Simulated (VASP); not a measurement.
# MgGeAs2 (P-4m2) in VASP: settings compared

Aim: see how the results for MgGeAs2 move with the level of theory and the settings. Levels: PBE, r2SCAN. Tasks: single point.

Program: VASP 6.6.1. These are calculated values, not measurements. Logs are shortened: lines on timing, memory, paths and dates and some standing lists are left out, and cuts for length are marked.

## 1. The cell of the first run

Symmetry: P-4m2, No. 115, tetragonal system. Conventional cell: a = 3.900 Å, b = 3.900 Å, c = 6.078 Å, α = 90.00°, β = 90.00°, γ = 90.00°. Within 3.3 Å of Mg (site symmetry -4m2) lie 4 As at 2.53 Å. As (site symmetry 2mm) has 2 Ge at 2.42 Å and 2 Mg at 2.53 Å within 3.2 Å. Within 3.2 Å of Ge (site symmetry -4m2) lie 4 As at 2.42 Å.

## 2. Single point, PBE (biaxial xy strain -3.2%)

File INCAR:

```
  PREC = Accurate
  ENCUT = 520
  EDIFF = 1E-6
  ISMEAR = -1
  SIGMA = 0.02
  LREAL = F
  LASPH = T
  NELM = 100
  ALGO = Normal
  ISIF = 2
  LWAVE = F
  LCHARG = T
  GGA = PE
  LELF = T
  LVHAR = T
  NBANDS = 21
```

File KPOINTS:

```
regular mesh
0
Gamma
  6 6 4
```

File POSCAR:

```
MgGeAs2
1.0
    3.8998254263      0.0000000000      0.0000000000
    0.0000000000      3.8998254263      0.0000000000
    0.0000000000      0.0000000000      6.0778999269
Mg As Ge
1 2 1
Direct
    0.0000000000      0.0000000000      0.0000000000
    0.0000000000      0.5000000000      0.2646288997
    0.5000000000      0.0000000000      0.7353711003
    0.5000000000      0.5000000000      0.5000000000
```

Potentials or basis: VASP PAW PBE potentials, release 64 (Mg, As, Ge_d).

Command:

```
$ cat potpaw_PBE.64/Mg/POTCAR potpaw_PBE.64/As/POTCAR potpaw_PBE.64/Ge_d/POTCAR > POTCAR
$ mpirun -np 1 vasp_std > vasp.out
```

OUTCAR:

```text
PREC = Accurate
   ENCUT = 520
   EDIFF = 1E-6
   ISMEAR = -1
   LREAL = F
   LASPH = T
   NELM = 100
   ISIF = 2
   GGA = PE

 ion  position               nearest neighbor table
   1  0.000  0.000  0.000-   2 2.53   3 2.53   2 2.53   3 2.53
   2  0.000  0.500  0.265-   4 2.42   4 2.42   1 2.53   1 2.53
   3  0.500  0.000  0.735-   4 2.42   4 2.42   1 2.53   1 2.53
   4  0.500  0.500  0.500-   2 2.42   3 2.42   3 2.42   2 2.42

  LATTYP: Found a simple tetragonal cell.
 ALAT       =     3.8998254263
 C/A-ratio  =     1.5585056413

  Lattice vectors:

 A1 = (   3.8998254263,   0.0000000000,   0.0000000000)
 A2 = (   0.0000000000,   3.8998254263,   0.0000000000)
 A3 = (   0.0000000000,   0.0000000000,   6.0778999269)

Analysis of symmetry for initial positions (statically):
=====================================================================
 Subroutine PRICEL returns:
 Original cell was already a primitive cell.

 Routine SETGRP: Setting up the symmetry group for a
 simple tetragonal supercell.

 Subroutine GETGRP returns: Found  8 space group operations
 (whereof  8 operations were pure point group operations)
 out of a pool of 16 trial point group operations.

The static configuration has the point symmetry D_2d.

Analysis of symmetry for dynamics (positions and initial velocities):
=====================================================================
 Subroutine PRICEL returns:
 Original cell was already a primitive cell.

 Routine SETGRP: Setting up the symmetry group for a
 simple tetragonal supercell.

 Subroutine GETGRP returns: Found  8 space group operations
 (whereof  8 operations were pure point group operations)
 out of a pool of 16 trial point group operations.

The dynamic configuration has the point symmetry D_2d.

 Subroutine INISYM returns: Found  8 space group operations
 (whereof  8 operations are pure point group operations),
 and found     1 'primitive' translations

----------------------------------------------------------------------------------------

                                     Primitive cell

  volume of cell :      92.4366

  direct lattice vectors                    reciprocal lattice vectors
     3.899825426  0.000000000  0.000000000     0.256421734  0.000000000  0.000000000
     0.000000000  3.899825426  0.000000000     0.000000000  0.256421734  0.000000000
     0.000000000  0.000000000  6.077899927     0.000000000  0.000000000  0.164530514

  length of vectors
     3.899825426  3.899825426  6.077899927     0.256421734  0.256421734  0.164530514

  position of ions in fractional coordinates (direct lattice)
     0.000000000  0.000000000  0.000000000
     0.000000000  0.500000000  0.264628900
     0.500000000  0.000000000  0.735371100
     0.500000000  0.500000000  0.500000000

  ion indices of the primitive-cell ions
   primitive index   ion index
                 1           1
                 2           2
                 3           3
                 4           4

----------------------------------------------------------------------------------------

 KPOINTS: regular mesh

Automatic generation of k-mesh.
 Grid dimensions read from file:
 generate k-points for:    6    6    4

 Generating k-lattice:

  Cartesian coordinates                     Fractional coordinates (reciprocal lattice)
     0.042736956  0.000000000  0.000000000     0.166666667  0.000000000  0.000000000
     0.000000000  0.042736956  0.000000000     0.000000000  0.166666667  0.000000000
     0.000000000  0.000000000  0.041132629     0.000000000  0.000000000  0.250000000

  Length of vectors
     0.042736956  0.042736956  0.041132629

  Shift w.r.t. Gamma in fractional coordinates (k-lattice)
     0.000000000  0.000000000  0.000000000

 Subroutine IBZKPT returns following result:
 ===========================================

 Found     30 irreducible k-points:

 Following reciprocal coordinates:
            Coordinates               Weight
  0.000000  0.000000  0.000000      1.000000
  0.166667  0.000000  0.000000      4.000000
  0.333333  0.000000  0.000000      4.000000
  0.500000  0.000000  0.000000      2.000000
  0.166667  0.166667  0.000000      4.000000
  0.333333  0.166667  0.000000      8.000000
[... 16 lines left out ...]
  0.333333  0.000000  0.500000      4.000000
  0.500000  0.000000  0.500000      2.000000
 [... further k-points ...]
   k-points           NKPTS =     30   k-points in BZ     NKDIM =     30   number of bands    NBANDS=     21
   number of dos      NEDOS =    301   number of ions     NIONS =      4
   total plane-waves  NPLWV =  43200
   dimension x,y,z NGX =    30 NGY =   30 NGZ =   48
   dimension x,y,z NGXF=    60 NGYF=   60 NGZF=   96
   ions per type =               1   2   1
   NGX,Y,Z   is equivalent  to a cutoff of  12.79, 12.79, 13.13 a.u.
   NGXF,Y,Z  is equivalent  to a cutoff of  25.58, 25.58, 26.26 a.u.
 SYSTEM =  unknown system
   PREC   = accura    normal or accurate (medium, high low for compatibility)
   ISTART =      0    job   : 0-new  1-cont  2-samecut
   ICHARG =      2    charge: 1-file 2-atom 10-const
   ISPIN  =      1    spin polarized calculation?
   LNONCOLLINEAR =      F non collinear calculations
   LSORBIT =      F    spin-orbit coupling
   LASPH  =      T    aspherical Exc in radial PAW
   ENCUT  =  520.0 eV  38.22 Ry    6.18 a.u.   7.25  7.25 11.30*2*pi/ulx,y,z
   NELM   =    100;   NELMIN=  2; NELMDL= -5     # of ELM steps
   EDIFF  = 0.1E-05   stopping-criterion for ELM
   LREAL  =      F    real-space projection
   EDIFFG = 0.1E-04   stopping-criterion for IOM
   NSW    =      0    number of steps for IOM
   IBRION =     -1    ionic relax: 0-MD 1-quasi-New 2-CG
   NFREE  =      0    steps in history (QN), initial steepest desc. (CG)
   ISIF   =      2    stress and relaxation
   ISYM   =      2    0-nonsym 1-usesym 2-fastsym
   POTIM  = 0.5000    time-step for ionic-motion
   TEBEG  =    0.0;   TEEND  =   0.0 temperature during run
   PSTRESS=    0.0 pullay stress
   NELECT =      26.0000    total number of electrons
   NUPDOWN=      -1.0000    fix difference up-down
   EMIN   =  10.00;   EMAX   =-10.00  energy-range for DOS
   EFERMI =   0.00;   METHOD = LEGACY
   ISMEAR =    -1;   SIGMA  =   0.02  broadening in eV -4-tet -1-fermi 0-gaus
   EFERMI_NEDOS =   21; number of points for ismear=-14 and -15
   IALGO  =     38    algorithm
   IMIX   =      4    mixing-type and parameters
     AMIX     =   0.40;   BMIX     =  1.00
     AMIX_MAG =   1.60;   BMIX_MAG =  1.00
  volume/ion in A,a.u.               =      23.11       155.95
  Fermi-wavevector in a.u.,A,eV,Ry     =   1.072633  2.026983 15.654080  1.150542
  Thomas-Fermi vector in A             =   2.208409
   LORBIT       =      0    0 simple, 1 ext, 2 COOP (PROOUT), +10 PAW based schemes
   GGA     = PE    functional components
   LHFCALC =     F    Hartree Fock is set to
   AEXX    =    0.0000 exact exchange contribution
   IVDW    =     0    specifies the selected vdW correction
   LEPSILON=     F    determine dielectric tensor
   LRPA    =     F    only Hartree local field effects (RPA)
 non-spin polarized calculation
  energy-cutoff  :      520.00
  volume of cell :       92.44
 maximum number of plane-waves:      2519
 NGX is ok and might be reduce to    30
   NGX = 15   NGY = 15   NGZ = 23

 number of electron      26.0000002 magnetization

 Free energy of the ion-electron system (eV)
  ---------------------------------------------------
  ext. energy  EPLUGINS =         0.00000000
  ---------------------------------------------------
  free energy    TOTEN  =       -16.01380978 eV

  energy without entropy =      -16.01224675  energy(sigma->0) =      -16.01302827

 E-fermi :   3.7427     XC(G=0):  -9.1644

 val. band max:        3.7403161484   @ k =   0.1667   0.0000   0.0000
 cond. band min:       4.2244634362   @ k =   0.5000   0.5000   0.0000
 fundamental gap:      0.4841472878
 Fermi energy:         3.7426526295

 k-point     1 :       0.0000    0.0000    0.0000
  band No.  band energies     occupation
      1     -21.3772      2.00000
      2     -21.3747      2.00000
      3     -21.3747      2.00000
      4     -21.3586      2.00000
      5     -21.3364      2.00000
      6      -9.4157      2.00000
[... 13 lines left out ...]
     20      11.6366      0.00000
     21      11.7852      0.00000

 k-point     2 :       0.1667    0.0000    0.0000
  band No.  band energies     occupation
      1     -21.3778      2.00000
      2     -21.3746      2.00000
      3     -21.3735      2.00000
      4     -21.3580      2.00000
      5     -21.3369      2.00000
      6      -9.2154      2.00000
[... 13 lines left out ...]
     20      11.9196      0.00000
     21      12.1343      0.00000

 k-point     3 :       0.3333    0.0000    0.0000
  band No.  band energies     occupation
      1     -21.3800      2.00000
      2     -21.3744      2.00000
      3     -21.3705      2.00000
      4     -21.3564      2.00000
      5     -21.3380      2.00000
      6      -8.6831      2.00000
[... 13 lines left out ...]
     20      10.7058      0.00000
     21      11.3459      0.00000

 k-point     4 :       0.5000    0.0000    0.0000
  band No.  band energies     occupation
      1     -21.3812      2.00000
      2     -21.3743      2.00000
      3     -21.3693      2.00000
      4     -21.3553      2.00000
      5     -21.3385      2.00000
      6      -8.2498      2.00000
[... 13 lines left out ...]
     20      10.0624      0.00000
     21      11.0211      0.00000

 k-point     5 :       0.1667    0.1667    0.0000
  band No.  band energies     occupation
      1     -21.3779      2.00000
      2     -21.3762      2.00000
      3     -21.3709      2.00000
      4     -21.3576      2.00000
      5     -21.3374      2.00000
      6      -9.0122      2.00000
[... 13 lines left out ...]
     20      10.8043      0.00000
     21      11.5776      0.00000
[... 382 lines left out ...]
     20      10.1627      0.00000
     21      10.4201      0.00000

 k-point    22 :       0.1667    0.0000    0.5000
  band No.  band energies     occupation
      1     -21.3778      2.00000
      2     -21.3746      2.00000
      3     -21.3735      2.00000
      4     -21.3580      2.00000
      5     -21.3369      2.00000
      6      -9.0287      2.00000
[... 13 lines left out ...]
     20       9.8197      0.00000
     21      11.2771      0.00000

 k-point    23 :       0.3333    0.0000    0.5000
  band No.  band energies     occupation
      1     -21.3800      2.00000
      2     -21.3744      2.00000
      3     -21.3705      2.00000
      4     -21.3564      2.00000
      5     -21.3380      2.00000
      6      -8.5435      2.00000
[... 13 lines left out ...]
     20      10.3689      0.00000
     21      11.3906      0.00000

 k-point    24 :       0.5000    0.0000    0.5000
  band No.  band energies     occupation
      1     -21.3812      2.00000
      2     -21.3743      2.00000
      3     -21.3693      2.00000
      4     -21.3553      2.00000
      5     -21.3385      2.00000
      6      -8.1975      2.00000
[... 13 lines left out ...]
     20      11.0245      0.00000
     21      11.3020      0.00000

 [... further k-points ...]
[... 5 lines left out ...]
  --------------------------------------------------------------------------------------
  -------------------------------------------------------------------------------------
  Total        3.9220544      3.9220544      3.3257029      0.0000000      0.0000000      0.0000000
  in kB       67.9798678     67.9798678     57.6434741      0.0000000      0.0000000      0.0000000
  external PRESSURE =      64.5344032 kB  Pullay stress =       0.0000000 kB

 VOLUME and BASIS-vectors are now :
 -----------------------------------------------------------------------------
  energy-cutoff  :      520.00
  volume of cell :       92.44
      direct lattice vectors                 reciprocal lattice vectors
     3.899825426  0.000000000  0.000000000     0.256421734  0.000000000  0.000000000
     0.000000000  3.899825426  0.000000000     0.000000000  0.256421734  0.000000000
     0.000000000  0.000000000  6.077899927     0.000000000  0.000000000  0.164530514

 POSITION                                       TOTAL-FORCE (eV/Angst)
 -----------------------------------------------------------------------------------
      0.00000      0.00000      0.00000         0.000000     -0.000000      0.000000
      0.00000      1.94991      1.60839         0.000000     -0.000000     -0.194669
      1.94991      0.00000      4.46951         0.000000     -0.000000      0.194669
      1.94991      1.94991      3.03895         0.000000      0.000000      0.000000
 -----------------------------------------------------------------------------------
    total drift:                                0.000000      0.000000      0.000000

  FREE ENERGIE OF THE ION-ELECTRON SYSTEM (eV)
  ---------------------------------------------------
  free  energy   TOTEN  =       -16.0138097798 eV

  energy  without entropy=      -16.0122467536  energy(sigma->0) =      -16.01302827
```

Run time: 44 s. Hardware: 1 thread of Intel Xeon Platinum 8488C (Sapphire Rapids), shared host; peak memory 0.23 GiB.

Results:

| Item | Value |
| --- | --- |
| Free energy | -16.0138 eV |
| Pressure | 6.5 GPa |
| Largest force | 0.195 eV/Å |
| Band gap on the k mesh | zero (bands 13 and 14 overlap by 0.09 eV) |

Forces on the atoms (eV/Å):
```
Mg   0.000  0.000  0.000
As   0.000  0.000 -0.195
As   0.000  0.000  0.195
Ge   0.000  0.000  0.000
```

Levels at points of the mesh, in eV from the Fermi level:
```csv
k point,band 10,band 11,band 12,band 13,band 14,band 15,band 16,band 17
"(0.00, 0.00, 0.00)",-2.86,-0.80,-0.21,-0.01,-0.01,0.90,3.36,3.83
"(0.50, 0.00, 0.00)",-3.57,-3.39,-2.16,-0.12,1.33,3.96,4.24,4.53
"(0.50, 0.50, 0.00)",-3.84,-3.04,-3.04,-1.80,0.48,1.19,1.19,3.21
"(0.00, 0.00, 0.50)",-2.69,-2.69,-0.57,-0.57,1.15,1.31,3.59,4.79
"(0.50, 0.00, 0.50)",-2.16,-2.12,-1.33,-0.15,-0.09,2.66,3.31,3.69
"(0.50, 0.50, 0.50)",-3.42,-3.42,-3.16,-2.93,2.79,3.52,3.52,4.13
```

Caveat: the cell differs from its parent crystal (biaxial xy strain -3.2%); the cell stands under pressure.

(Continued in part 2 of 2.)

The gap in the log of VASP goes by the Fermi energy; the results here count the filled bands.